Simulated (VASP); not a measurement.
# CrFeO2 (P6_3/mmc) in VASP: a series of runs, part 2 of 2

VASP 6.6.1.

## 3. Single point, r2SCAN

The input, POSCAR:

```
CrFeO2
1.0
    1.3625246117      2.3599618541      0.0000000000
   -1.3625246117      2.3599618541      0.0000000000
    0.0000000000      0.0000000000     11.8046707684
Cr O Fe
2 4 2
Direct
    0.3333333333      0.3333333333      0.2500000000
    0.6666666667      0.6666666667      0.7500000000
    0.3333333333      0.3333333333      0.0940585195
    0.6666666667      0.6666666667      0.5940585195
    0.3333333333      0.3333333333      0.4059414805
    0.6666666667      0.6666666667      0.9059414805
    0.0000000000      0.0000000000      0.0000000000
    0.0000000000      0.0000000000      0.5000000000
```

The input, INCAR.step1:

```
SYSTEM = CrFeO2
PREC     = Accurate       ! precision mode
ENCUT    = 520            ! plane-wave cutoff, eV
ISMEAR   = -1             ! smearing method
SIGMA    = 0.1            ! smearing width, eV
LREAL    = .False.        ! projectors in reciprocal space
LASPH    = .True.         ! aspherical terms in the spheres
NELM     = 100            ! most SCF steps
NBANDS   = 42             ! bands
GGA      = PE             ! functional
ALGO     = Normal         ! electronic algorithm
EDIFF    = 1E-4           ! SCF threshold, eV
LWAVE    = .True.         ! write WAVECAR
LCHARG   = .False.        ! write CHGCAR
```

The input, INCAR.step2:

```
SYSTEM = CrFeO2
PREC     = Accurate       ! precision mode
ENCUT    = 520            ! plane-wave cutoff, eV
EDIFF    = 1E-7           ! SCF threshold, eV
ISMEAR   = -1             ! smearing method
SIGMA    = 0.1            ! smearing width, eV
LREAL    = .False.        ! projectors in reciprocal space
LASPH    = .True.         ! aspherical terms in the spheres
NELM     = 100            ! most SCF steps
ALGO     = Normal         ! electronic algorithm
ISIF     = 2              ! what is computed and relaxed
LWAVE    = .False.        ! write WAVECAR
LCHARG   = .False.        ! write CHGCAR
METAGGA  = R2SCAN         ! meta-GGA
LMIXTAU  = .True.       
NBANDS   = 42             ! bands
ISTART   = 1
```

The input, KPOINTS:

```
regular mesh
0
Gamma
  7 7 2
  0 0 0
```

Potentials or basis: VASP PAW PBE potentials, release 64 (Cr_pv, O, Fe).

Command:

```console
cat potpaw_PBE.64/Cr_pv/POTCAR potpaw_PBE.64/O/POTCAR potpaw_PBE.64/Fe/POTCAR > POTCAR
cp INCAR.step1 INCAR
mpirun -np 1 vasp_std > vasp.out
cp INCAR.step2 INCAR
mpirun -np 1 vasp_std > vasp.out
```

OUTCAR:

```text
SYSTEM = CrFeO2
   PREC = Accurate
   ENCUT = 520
   EDIFF = 1E-7
   ISMEAR = -1
   LREAL = .False.
   LASPH = .True.
   NELM = 100
   ISIF = 2
   METAGGA = R2SCAN
   ISTART = 1

 ion  position               nearest neighbor table
   1  0.333  0.333  0.250-   3 1.84   5 1.84
   2  0.667  0.667  0.750-   4 1.84   6 1.84
   3  0.333  0.333  0.094-   1 1.84   7 1.93   7 1.93   7 1.93
   4  0.667  0.667  0.594-   2 1.84   8 1.93   8 1.93   8 1.93
   5  0.333  0.333  0.406-   1 1.84   8 1.93   8 1.93   8 1.93
   6  0.667  0.667  0.906-   2 1.84   7 1.93   7 1.93   7 1.93
   7  0.000  0.000  0.000-   3 1.93   6 1.93   6 1.93   6 1.93   3 1.93   3 1.93
   8  0.000  0.000  0.500-   4 1.93   5 1.93   4 1.93   4 1.93   5 1.93   5 1.93

  LATTYP: Found a hexagonal cell.
 ALAT       =     2.7250492235
 C/A-ratio  =     4.3319110227

  Lattice vectors:

 A1 = (   1.3625246117,  -2.3599618541,   0.0000000000)
 A2 = (   1.3625246117,   2.3599618541,   0.0000000000)
 A3 = (   0.0000000000,   0.0000000000,  11.8046707684)

Analysis of symmetry for initial positions (statically):
=====================================================================
 Subroutine PRICEL returns:
 Original cell was already a primitive cell.

 Routine SETGRP: Setting up the symmetry group for a
 hexagonal supercell.

 Subroutine GETGRP returns: Found 24 space group operations
 (whereof 12 operations were pure point group operations)
 out of a pool of 24 trial point group operations.

The static configuration has the point symmetry D_3d.
 The point group associated with its full space group is D_6h.

Analysis of symmetry for dynamics (positions and initial velocities):
=====================================================================
 Subroutine PRICEL returns:
 Original cell was already a primitive cell.

 Routine SETGRP: Setting up the symmetry group for a
 hexagonal supercell.

 Subroutine GETGRP returns: Found 24 space group operations
 (whereof 12 operations were pure point group operations)
 out of a pool of 24 trial point group operations.
[... 130 lines left out ...]
   METAGGA = R2SCAN    functional components
   LHFCALC =     F    Hartree Fock is set to
   AEXX    =    0.0000 exact exchange contribution
   IVDW    =     0    specifies the selected vdW correction
   LEPSILON=     F    determine dielectric tensor
   LRPA    =     F    only Hartree local field effects (RPA)
 non-spin polarized calculation
  energy-cutoff  :      520.00
  volume of cell :       75.92
 maximum number of plane-waves:      2069
   NGX = 11   NGY = 11   NGZ = 43

 number of electron      64.0000027 magnetization

 Free energy of the ion-electron system (eV)
  ---------------------------------------------------
  ext. energy  EPLUGINS =         0.00000000
  ---------------------------------------------------
  free energy    TOTEN  =       -89.43711105 eV

  energy without entropy =      -89.16099882  energy(sigma->0) =      -89.29905494

 E-fermi :   7.1269     XC(G=0): -13.4595

 val. band max:        7.0421244774   @ k =  -0.4286   0.1429   0.0000
 cond. band min:       7.1491049178   @ k =  -0.4286   0.2857   0.0000
 fundamental gap:      0.1069804404
 Fermi energy:         7.1268807423

 k-point     1 :       0.0000    0.0000    0.0000
  band No.  band energies     occupation
      1     -38.3794      2.00000
      2     -38.3792      2.00000
      3     -37.4967      2.00000
      4     -37.4967      2.00000
      5     -37.4966      2.00000
      6     -37.4966      2.00000
[... 709 lines left out ...]
     41       9.9040      0.00000
     42       9.9040      0.00000

------------------------ aborting loop because EDIFF is reached ----------------------------------------

  FORCE on cell =-STRESS in cart. coord.  units (eV):
  Direction    XX          YY          ZZ          XY          YZ          ZX
  --------------------------------------------------------------------------------------
  -------------------------------------------------------------------------------------
  Total        0.9668727      0.9668727      0.9367264      0.0000000      0.0000000      0.0000000
  in kB       20.4054733     20.4054734     19.7692465      0.0000000      0.0000000      0.0000000
  external PRESSURE =      20.1933977 kB  Pullay stress =       0.0000000 kB

 VOLUME and BASIS-vectors are now :
 -----------------------------------------------------------------------------
  energy-cutoff  :      520.00
  volume of cell :       75.92
      direct lattice vectors                 reciprocal lattice vectors
     1.362524612  2.359961854  0.000000000     0.366965848  0.211867831  0.000000000
    -1.362524612  2.359961854  0.000000000    -0.366965848  0.211867831  0.000000000
     0.000000000  0.000000000 11.804670768     0.000000000  0.000000000  0.084712231

 POSITION                                       TOTAL-FORCE (eV/Angst)
 -----------------------------------------------------------------------------------
      0.00000      1.57331      2.95117        -0.000000      0.000000     -0.000000
      0.00000      3.14662      8.85350        -0.000000     -0.000000      0.000000
      0.00000      1.57331      1.11033         0.000000      0.000000      0.167330
      0.00000      3.14662      7.01267         0.000000     -0.000000      0.167330
      0.00000      1.57331      4.79201         0.000000      0.000000     -0.167330
      0.00000      3.14662     10.69434         0.000000     -0.000000     -0.167330
      0.00000      0.00000      0.00000         0.000000     -0.000000      0.000000
      0.00000      0.00000      5.90234         0.000000     -0.000000      0.000000
 -----------------------------------------------------------------------------------
    total drift:                               -0.000000     -0.000000     -0.000000

  FREE ENERGIE OF THE ION-ELECTRON SYSTEM (eV)
  ---------------------------------------------------
  free  energy   TOTEN  =       -89.4371110511 eV

  energy  without entropy=      -89.1609988235  energy(sigma->0) =      -89.29905494
```

OSZICAR.step1:

```text
N       E                     dE             d eps       ncg     rms          rms(c)
DAV:   1     0.812385089419E+03    0.81239E+03   -0.33007E+04  1400   0.187E+03
DAV:   2     0.498332424700E+02   -0.76255E+03   -0.71740E+03  1366   0.509E+02
DAV:   3    -0.668211568111E+02   -0.11665E+03   -0.10869E+03  1622   0.200E+02
DAV:   4    -0.748411037022E+02   -0.80199E+01   -0.73275E+01  1834   0.498E+01
[... 11 lines left out ...]
DAV:  16    -0.616730260519E+02    0.88979E-02   -0.37125E-03  2016   0.439E-01    0.272E+00
DAV:  17    -0.616607023891E+02    0.12324E-01   -0.57955E-03  1950   0.657E-01    0.171E+00
DAV:  18    -0.616520991751E+02    0.86032E-02   -0.11709E-02  2016   0.937E-01    0.415E-01
DAV:  19    -0.616516140082E+02    0.48517E-03   -0.14915E-03  2054   0.273E-01    0.114E-01
DAV:  20    -0.616516143316E+02   -0.32337E-06   -0.34433E-05   690   0.453E-02
   1 F= -.61651614E+02 E0= -.61444283E+02  d E =-.414663E+00
```

Run time: 4.3 min. Hardware: 1 thread of Intel Xeon 6975P-C (Granite Rapids), shared host; peak memory 0.21 GiB.

What came out:

```
Free energy            : -89.4371 eV
Pressure               : 2.0 GPa
Largest force          : 0.167 eV/Å
Band gap on the k mesh : none (metal or under the smearing width)
```

Forces in eV/Å, atoms in the order of the input:
```
Cr   0.000  0.000  0.000
Cr   0.000  0.000  0.000
O    0.000  0.000  0.167
O    0.000  0.000  0.167
O    0.000  0.000 -0.167
O    0.000  0.000 -0.167
Fe   0.000  0.000  0.000
Fe   0.000  0.000  0.000
```

Levels at points of the mesh, in eV from the Fermi level:
```csv
k point,band 30,band 31,band 32,band 33,band 34,band 35
"(0.00, 0.00, 0.00)",-0.75,-0.33,-0.33,-0.32,-0.32,0.47
"(0.00, 0.00, 0.50)",-0.95,-0.32,-0.32,-0.32,-0.32,0.83
```

Caveat: the k mesh is coarse (spacing up to 0.38 Å⁻¹), so the values aren't converged; the PAW data sets were made with another functional, which shifts forces and pressure a little; the run has no spin polarisation; semilocal functionals often make such compounds metallic where correlation or magnetic order opens a gap, which also shifts bond lengths. Spin polarisation is off, so any magnetic state and its effect on volume and gap are missing.

## 4. Single point, r2SCAN

The input, POSCAR:

```
CrFeO2
1.0
    1.3625141727      2.3599437731      0.0000000000
   -1.3625141727      2.3599437731      0.0000000000
    0.0000000000      0.0000000000     11.7954203113
Cr O Fe
2 4 2
Direct
    0.3333333333      0.3333333333      0.2500000000
    0.6666666667      0.6666666667      0.7500000000
    0.3333333333      0.3333333333      0.0942552314
    0.6666666667      0.6666666667      0.5942552314
    0.3333333333      0.3333333333      0.4057447686
    0.6666666667      0.6666666667      0.9057447686
    0.0000000000      0.0000000000      0.0000000000
    0.0000000000      0.0000000000      0.5000000000
```

The input, INCAR.step1:

```
SYSTEM = CrFeO2
ALGO     = Normal         ! electronic algorithm
EDIFF    = 1E-4           ! SCF threshold, eV
ENCUT    = 520            ! plane-wave cutoff, eV
GGA      = PE             ! functional
ISMEAR   = 1              ! smearing method
LASPH    = .TRUE.         ! aspherical terms in the spheres
LCHARG   = .FALSE.        ! write CHGCAR
LREAL    = .FALSE.        ! projectors in reciprocal space
LWAVE    = .TRUE.         ! write WAVECAR
NBANDS   = 42             ! bands
NELM     = 100            ! most SCF steps
PREC     = Accurate       ! precision mode
SIGMA    = 0.005          ! smearing width, eV
```

The input, INCAR.step2:

```
SYSTEM = CrFeO2
ALGO     = Normal         ! electronic algorithm
EDIFF    = 1E-7           ! SCF threshold, eV
ENCUT    = 520            ! plane-wave cutoff, eV
ISIF     = 2              ! what is computed and relaxed
ISMEAR   = 1              ! smearing method
ISTART   = 1            
LASPH    = .TRUE.         ! aspherical terms in the spheres
LCHARG   = .FALSE.        ! write CHGCAR
LMIXTAU  = .TRUE.       
LREAL    = .FALSE.        ! projectors in reciprocal space
LWAVE    = .FALSE.        ! write WAVECAR
METAGGA  = R2SCAN         ! meta-GGA
NBANDS   = 42             ! bands
NELM     = 100            ! most SCF steps
PREC     = Accurate       ! precision mode
SIGMA    = 0.005          ! smearing width, eV
```

The input, KPOINTS:

```
k-points
0
G
  7 7 2
  0 0 0
```

Command:

```console
cat potpaw_PBE.64/Cr_pv/POTCAR potpaw_PBE.64/O/POTCAR potpaw_PBE.64/Fe/POTCAR > POTCAR
cp INCAR.step1 INCAR
mpirun -np 1 vasp_std > vasp.out
cp INCAR.step2 INCAR
mpirun -np 1 vasp_std > vasp.out
```

Run time: 8.1 min. Hardware: 1 thread of Intel Xeon 6975P-C (Granite Rapids), shared host; peak memory 0.21 GiB.

The run converged. Its results:

```yaml
Free_energy: -89.3127 eV
Pressure: 2.0 GPa
Largest_force: 0.186 eV/Å
Band_gap_on_the_k_mesh: none (metal or under the smearing width)
```

Forces on the atoms (eV/Å):
```
Cr   0.000  0.000  0.000
Cr   0.000  0.000  0.000
O    0.000  0.000  0.186
O    0.000  0.000  0.186
O    0.000  0.000 -0.186
O    0.000  0.000 -0.186
Fe   0.000  0.000  0.000
Fe   0.000  0.000  0.000
```

Stress tensor (GPa, compression positive):
```
2.09 0.00 0.00
0.00 2.09 0.00
0.00 0.00 1.94
```

Levels at points of the mesh, in eV from the Fermi level:
```tsv
k point	band 28	band 29	band 30	band 31	band 32	band 33	band 34	band 35	band 36	band 37
(0.00, 0.00, 0.00)	-1.27	-1.26	-0.78	-0.36	-0.36	-0.35	-0.35	0.43	0.43	1.27
(0.00, 0.00, 0.50)	-1.28	-0.98	-0.98	-0.35	-0.35	-0.35	-0.35	0.79	0.79	0.79
```

Caveat: the k mesh is coarse (spacing up to 0.38 Å⁻¹), so the values aren't converged; the PAW data sets were made with another functional, which shifts forces and pressure a little; the run has no spin polarisation; semilocal functionals often make such compounds metallic where correlation or magnetic order opens a gap, which also shifts bond lengths. Spin polarisation is off, so any magnetic state and its effect on volume and gap are missing.
